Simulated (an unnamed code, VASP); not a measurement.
**RePd (Re-Pd-Pd-Re stack, (100) layers): VASP beside the unnamed code**

Wanted: the spread between two codes on one cell, functional and k mesh. The cell is taken from a series of runs on this material, whose earlier steps may have relaxed, scaled, displaced or heated it; both programs get it as it stands.

Program: the unnamed code. Level of theory: plane waves, with VASP 6.6.1 beside it; PBE. Results are calculated unless marked as measured.

## (1) The structure

The cell holds 4 atoms: 2 Re and 2 Pd. Cell: a = 2.626 Å, b = 2.626 Å, c = 35.470 Å, α = 90.0°, β = 90.0°, γ = 90.0°. It derives from RePd. Vacuum lies along c.

Structure file:

```xyz
4
Lattice="2.6263 0.0000 0.0000 0.0000 2.6263 0.0000 0.0000 0.0000 35.4700" Properties=species:S:1:pos:R:3
Re    0.0000    2.6263    5.3031
Re    1.3132    1.3132   11.5319
Pd    1.3132    1.3132    7.3056
Pd    0.0000    2.6263    9.5294
```

## (2) VASP: zone-centre phonons, PBE

Second derivatives magnify differences that forces hide, and they need a tight electronic threshold.

Lines of VASP's logs that name or quote its potential files are left out.

The input, INCAR:

```
SYSTEM = RePd
PREC = Accurate
ENCUT = 600
EDIFF = 1E-08
NELM = 120
ISMEAR = 1
SIGMA = 0.2
LREAL = .FALSE.
ALGO = Normal
GGA = PE
NBANDS = 23
LASPH = .TRUE.
LORBIT = 11
LWAVE = .FALSE.
LCHARG = .FALSE.
ISIF = 2
IBRION = 8
GGA_COMPAT = .FALSE.
NELMDL = -8
KPAR = 2
```

The input, POSCAR:

```
RePd
1.0
    2.6263474178      0.0000000000      0.0000000000
    0.0000000000      2.6263474178      0.0000000000
    0.0000000000      0.0000000000     35.4699997778
Re Pd
2 2
Direct
    0.0000000000      1.0000000000      0.1495104647
    0.5000000000      0.5000000000      0.3251159832
    0.5000000000      0.5000000000      0.2059663026
    0.0000000000      1.0000000000      0.2686601453
```

The input, KPOINTS:

```
Automatic mesh
0
Gamma
6 6 1
0 0 0
```

The projector-augmented-wave data sets are Re and Pd (PBE family, release 64).

Launch:

```
$ mpirun -np 2 vasp_std
```

Numbers of over 12 decimals in the logs are rounded to 6 here.

The log of the run:

```text
[banner, memory and clock lines left out]
running    2 mpi-ranks, on    1 nodes
 distrk:  each k-point on    1 cores,    2 groups
 distr:  one band on    1 cores,    1 groups

 POSCAR found type information on POSCAR RePd
 POSCAR found :  2 types and       4 ions
 LDA part: xc-table for (Slater+PW92), standard interpolation
 POSCAR, INCAR and KPOINTS ok, starting setup
 FFT: planning ... GRIDC
 FFT: planning ... GRID_SOFT
 FFT: planning ... GRID
 WAVECAR not read
 entering main loop
       N       E                     dE             d eps       ncg     rms          rms(c)
DAV:   1     0.203892571391E+03    0.20389E+03   -0.14289E+04   800   0.136E+03
DAV:   2    -0.134673778069E+02   -0.21736E+03   -0.20161E+03   785   0.387E+02
DAV:   3    -0.320454505296E+02   -0.18578E+02   -0.16143E+02   848   0.131E+02
DAV:   4    -0.337463151456E+02   -0.17009E+01   -0.16056E+01   762   0.228E+01
DAV:   5    -0.339544494926E+02   -0.20813E+00   -0.20616E+00   802   0.872E+00
DAV:   6    -0.339676733592E+02   -0.13224E-01   -0.13233E-01   790   0.184E+00
DAV:   7    -0.339694294350E+02   -0.17561E-02   -0.17550E-02   808   0.498E-01
DAV:   8    -0.339695189963E+02   -0.89561E-04   -0.89560E-04   782   0.900E-02    0.344E+01
DAV:   9    -0.329939715788E+02    0.97555E+00   -0.71678E+00   896   0.668E+01    0.126E+01
DAV:  10    -0.421081229072E+02   -0.91142E+01   -0.58867E+01   881   0.171E+02    0.262E+01
DAV:  11    -0.356041586014E+02    0.65040E+01   -0.72902E+00   865   0.363E+01    0.134E+01
DAV:  12    -0.316513276312E+02    0.39528E+01   -0.72842E+00   881   0.528E+01    0.197E+00
DAV:  13    -0.317050991271E+02   -0.53771E-01   -0.11269E+00   865   0.116E+01    0.113E+00
DAV:  14    -0.316921027399E+02    0.12996E-01   -0.56740E-02   826   0.315E+00    0.527E-01
[...]
DAV:  23    -0.316865388619E+02   -0.15234E-04   -0.27185E-06   838   0.286E-02    0.289E-03
DAV:  24    -0.316865434106E+02   -0.45486E-05   -0.42928E-07   705   0.449E-03    0.106E-03
DAV:  25    -0.316865474719E+02   -0.40614E-05   -0.89916E-08   450   0.325E-03    0.575E-04
DAV:  26    -0.316865510983E+02   -0.36264E-05   -0.12102E-07   419   0.233E-03    0.981E-04
DAV:  27    -0.316865519229E+02   -0.82455E-06   -0.52972E-08   477   0.709E-03    0.428E-04
DAV:  28    -0.316865523806E+02   -0.45775E-06   -0.85833E-09   300   0.273E-03    0.339E-04
DAV:  29    -0.316865525964E+02   -0.21582E-06   -0.99923E-09   386   0.983E-04    0.221E-04
DAV:  30    -0.316865525955E+02    0.92086E-09   -0.28929E-09   293   0.213E-03
   1 F= -.31686553E+02 E0= -.31688249E+02  d E =0.508954E-02
 Linear response reoptimize wavefunctions to high precision
DAV:   1    -0.316865526219E+02   -0.26401E-07   -0.32492E-09   327   0.815E-04
DAV:   2    -0.316865526220E+02   -0.65484E-10   -0.10527E-09   293   0.721E-04
DAV:   3    -0.316865526219E+02    0.43656E-10   -0.88209E-10   293   0.577E-04
 Linear response DOF=           4
 Linear response progress:
  Degree of freedom:   1/  4
       N       E                     dE             d eps       ncg     rms          rms(c)
RMM:   1    -0.769153196345E-01   -0.76915E-01   -0.35011E+00   762   0.104E+02
RMM:   2    -0.144229696134E+00   -0.67314E-01   -0.75453E-02  1677   0.188E+00    0.144E-01
RMM:   3    -0.143619279832E+00    0.61042E-03   -0.10044E-03  1581   0.216E-01    0.893E-02
RMM:   4    -0.142980191872E+00    0.63909E-03   -0.89255E-04  1604   0.213E-01    0.327E-02
RMM:   5    -0.143013805761E+00   -0.33614E-04   -0.40799E-05  1481   0.551E-02    0.412E-02
RMM:   6    -0.142989707883E+00    0.24098E-04    0.27338E-06  1446   0.329E-02    0.123E-02
RMM:   7    -0.142996978273E+00   -0.72704E-05    0.15091E-06  1578   0.241E-02    0.102E-02
RMM:   8    -0.142999945939E+00   -0.29677E-05   -0.14824E-05  1560   0.189E-02    0.258E-03
RMM:   9    -0.142997769084E+00    0.21769E-05   -0.11376E-06  1635   0.698E-03    0.191E-03
RMM:  10    -0.142996456281E+00    0.13128E-05    0.14952E-08  1558   0.334E-03    0.485E-04
RMM:  11    -0.142994385741E+00    0.20705E-05    0.12255E-07  1755   0.145E-03    0.301E-04
RMM:  12    -0.142994176936E+00    0.20881E-06   -0.31022E-07  1724   0.115E-03    0.147E-04
RMM:  13    -0.142993815927E+00    0.36101E-06   -0.42312E-07  1782   0.888E-04    0.268E-05
[...]
RMM:  29    -0.142993774796E+00    0.13611E-08   -0.35948E-06  1394   0.670E-04    0.327E-06
RMM:  30    -0.142993784214E+00   -0.94186E-08   -0.33664E-06  1418   0.672E-04    0.417E-06
RMM:  31    -0.142993771598E+00    0.12617E-07   -0.36426E-06  1384   0.663E-04    0.325E-06
RMM:  32    -0.142993787139E+00   -0.15542E-07   -0.33255E-06  1346   0.667E-04    0.410E-06
RMM:  33    -0.142993769997E+00    0.17142E-07   -0.36543E-06  1372   0.659E-04    0.314E-06
RMM:  34    -0.142993787232E+00   -0.17235E-07   -0.33611E-06  1338   0.666E-04    0.410E-06
RMM:  35    -0.142993770142E+00    0.17090E-07   -0.36240E-06  1331   0.655E-04    0.309E-06
RMM:  36    -0.142993786751E+00   -0.16609E-07   -0.34357E-06  1323   0.664E-04    0.414E-06
RMM:  37    -0.142993771230E+00    0.15521E-07   -0.35836E-06  1297   0.651E-04    0.309E-06
RMM:  38    -0.142993786640E+00   -0.15410E-07   -0.34968E-06  1289   0.661E-04    0.412E-06
RMM:  39    -0.142993772213E+00    0.14426E-07   -0.35511E-06  1288   0.648E-04    0.309E-06
[...]
RMM:   2    -0.218780413701E+00   -0.73292E-01   -0.75498E-02  1035   0.196E+00    0.263E-01
RMM:   3    -0.219285329228E+00   -0.50492E-03   -0.29796E-03   938   0.413E-01    0.293E-01
RMM:   4    -0.219879410641E+00   -0.59408E-03   -0.64944E-04   840   0.251E-01    0.264E-01
RMM:   5    -0.220689628886E+00   -0.81022E-03   -0.97424E-04   952   0.327E-01    0.283E-01
RMM:   6    -0.219058314731E+00    0.16313E-02   -0.63539E-04   931   0.305E-01    0.687E-02
RMM:   7    -0.218994703075E+00    0.63612E-04   -0.13645E-04   856   0.130E-01    0.257E-02
RMM:   8    -0.218986105506E+00    0.85976E-05   -0.47878E-05  1013   0.415E-02    0.146E-02
RMM:   9    -0.218946587086E+00    0.39518E-04   -0.10986E-05   933   0.311E-02    0.586E-03
RMM:  10    -0.218925043644E+00    0.21543E-04   -0.57054E-06  1101   0.102E-02    0.231E-03
RMM:  11    -0.218921290239E+00    0.37534E-05    0.51288E-07   866   0.736E-03    0.683E-04
RMM:  12    -0.218921437048E+00   -0.14681E-06    0.57376E-08  1100   0.232E-03    0.402E-04
RMM:  13    -0.218920905444E+00    0.53160E-06   -0.80870E-07  1026   0.160E-03    0.183E-04
RMM:  14    -0.218919908989E+00    0.99646E-06   -0.13764E-07   983   0.162E-03    0.793E-05
[...]
RMM:  21    -0.218919752542E+00   -0.26204E-06   -0.72311E-06  1109   0.112E-03    0.818E-06
RMM:  22    -0.218919454283E+00    0.29826E-06    0.58173E-06  1025   0.108E-03    0.101E-05
RMM:  23    -0.218919708887E+00   -0.25460E-06   -0.19161E-05  1053   0.113E-03    0.684E-06
RMM:  24    -0.218919467222E+00    0.24167E-06    0.15671E-06  1055   0.107E-03    0.955E-06
RMM:  25    -0.218919688351E+00   -0.22113E-06   -0.20899E-05  1038   0.111E-03    0.703E-06
RMM:  26    -0.218919513042E+00    0.17531E-06   -0.45485E-06  1015   0.107E-03    0.828E-06
RMM:  27    -0.218919671548E+00   -0.15851E-06   -0.18466E-05  1037   0.108E-03    0.637E-06
RMM:  28    -0.218919552355E+00    0.11919E-06   -0.10745E-05   960   0.107E-03    0.727E-06
 first order change of Fermi-energy   0.25731E+00
 force on displaced ion       1 direction 3 :  -0.000   0.000  -7.208
 Linear response progress:
  Degree of freedom:   3/  4
       N       E                     dE             d eps       ncg     rms          rms(c)
RMM:   1    -0.240893376190E+00   -0.24089E+00   -0.21997E-01  1425   0.406E+00
RMM:   2    -0.240989934755E+00   -0.96559E-04   -0.96922E-03  1207   0.113E+00    0.945E-02
RMM:   3    -0.241272504673E+00   -0.28257E-03   -0.14329E-03  1463   0.253E-01    0.676E-02
RMM:   4    -0.241303946208E+00   -0.31442E-04   -0.53072E-04  1411   0.129E-01    0.483E-02
RMM:   5    -0.241586637576E+00   -0.28269E-03   -0.46254E-05  1273   0.103E-01    0.116E-01
RMM:   6    -0.241234067746E+00    0.35257E-03   -0.67627E-05  1225   0.763E-02    0.120E-02
RMM:   7    -0.241197662379E+00    0.36405E-04   -0.11472E-05  1232   0.308E-02    0.877E-03
RMM:   8    -0.241169081907E+00    0.28580E-04   -0.26479E-06  1393   0.148E-02    0.280E-03
RMM:   9    -0.241157784232E+00    0.11298E-04   -0.45410E-06  1526   0.570E-03    0.124E-03
RMM:  10    -0.241155299428E+00    0.24848E-05    0.56145E-07  1385   0.267E-03    0.841E-04
RMM:  11    -0.241152137807E+00    0.31616E-05    0.17144E-07  1547   0.127E-03    0.332E-04
RMM:  12    -0.241151225318E+00    0.91249E-06   -0.13313E-06  1471   0.756E-04    0.214E-04
RMM:  13    -0.241150772872E+00    0.45245E-06    0.67006E-07  1614   0.630E-04    0.607E-05
RMM:  14    -0.241150738337E+00    0.34534E-07   -0.73317E-07  1534   0.581E-04    0.240E-05
RMM:  15    -0.241150756721E+00   -0.18384E-07    0.56789E-08  1566   0.543E-04    0.608E-06
RMM:  16    -0.241150759057E+00   -0.23361E-08   -0.22820E-07  1646   0.533E-04    0.323E-06
RMM:  17    -0.241150760968E+00   -0.19108E-08    0.31786E-07  1608   0.530E-04    0.296E-06
RMM:  18    -0.241150765854E+00   -0.48860E-08    0.11122E-07  1761   0.525E-04    0.180E-06
RMM:  19    -0.241150766869E+00   -0.10145E-08    0.61943E-07  1760   0.525E-04    0.189E-06
RMM:  20    -0.241150768065E+00   -0.11968E-08    0.22923E-08  1651   0.524E-04    0.163E-06
 first order change of Fermi-energy  -0.25562E-03
 force on displaced ion       3 direction 1 :  -4.128   0.000  -0.005
 Linear response progress:
  Degree of freedom:   4/  4
       N       E                     dE             d eps       ncg     rms          rms(c)
RMM:   1    -0.283036623240E+00   -0.28304E+00   -0.57636E-02   623   0.132E+01
RMM:   2    -0.303471005370E+00   -0.20434E-01   -0.44025E-02   892   0.185E+00    0.271E-01
RMM:   3    -0.308085646427E+00   -0.46146E-02   -0.92420E-03   925   0.862E-01    0.496E-01
RMM:   4    -0.305821762984E+00    0.22639E-02   -0.16383E-03   745   0.462E-01    0.368E-01
RMM:   5    -0.304548583069E+00    0.12732E-02   -0.58725E-04   768   0.283E-01    0.190E-01
RMM:   6    -0.304943508926E+00   -0.39493E-03   -0.86624E-04   835   0.231E-01    0.970E-02
RMM:   7    -0.304940956263E+00    0.25527E-05   -0.34673E-04   791   0.202E-01    0.494E-02
RMM:   8    -0.304912194095E+00    0.28762E-04   -0.30209E-05   762   0.681E-02    0.179E-02
RMM:   9    -0.304839076366E+00    0.73118E-04   -0.11249E-05   809   0.299E-02    0.849E-03
RMM:  10    -0.304787830963E+00    0.51245E-04   -0.56783E-06   961   0.130E-02    0.374E-03
RMM:  11    -0.304774340871E+00    0.13490E-04   -0.10387E-06   871   0.642E-03    0.748E-04
RMM:  12    -0.304767586164E+00    0.67547E-05    0.11963E-07  1007   0.233E-03    0.278E-04
RMM:  13    -0.304768700803E+00   -0.11146E-05   -0.46199E-06   860   0.118E-03    0.150E-04
RMM:  14    -0.304768432129E+00    0.26867E-06    0.35080E-06   982   0.790E-04    0.830E-05
[...]
RMM:  20    -0.304768553925E+00    0.35341E-07    0.66092E-06   947   0.675E-04    0.393E-06
RMM:  21    -0.304768533232E+00    0.20693E-07   -0.19200E-06   931   0.665E-04    0.465E-06
RMM:  22    -0.304768527553E+00    0.56789E-08    0.87885E-06   953   0.659E-04    0.267E-06
RMM:  23    -0.304768513747E+00    0.13807E-07   -0.38671E-07   962   0.650E-04    0.299E-06
RMM:  24    -0.304768525929E+00   -0.12182E-07    0.10457E-05  1000   0.666E-04    0.224E-06
RMM:  25    -0.304768517391E+00    0.85373E-08   -0.15155E-06  1020   0.642E-04    0.213E-06
RMM:  26    -0.304768527796E+00   -0.10405E-07    0.10802E-05   967   0.665E-04    0.254E-06
RMM:  27    -0.304768519261E+00    0.85358E-08   -0.89711E-07   996   0.644E-04    0.219E-06
 first order change of Fermi-energy  -0.30863E+00
 force on displaced ion       3 direction 3 :   0.000   0.000 -10.302
 Linear response finished
```

(Continued in part 2 of 3.)

[Lines on the potential files, build, host, timing and source positions are cut from VASP's logs without a mark.]

[Logs are printed without paths, hosts, clocks, repeated set-up lines and the standing remarks that a program may print on its own settings, such as how far it seeks lower states.]

[Hosts, paths, dates, database ids (printed as entryN), source tags and the programs' standing remarks are cut or masked in the printed files.]

[VASP runs that did not converge can be left out without a line of their own.]
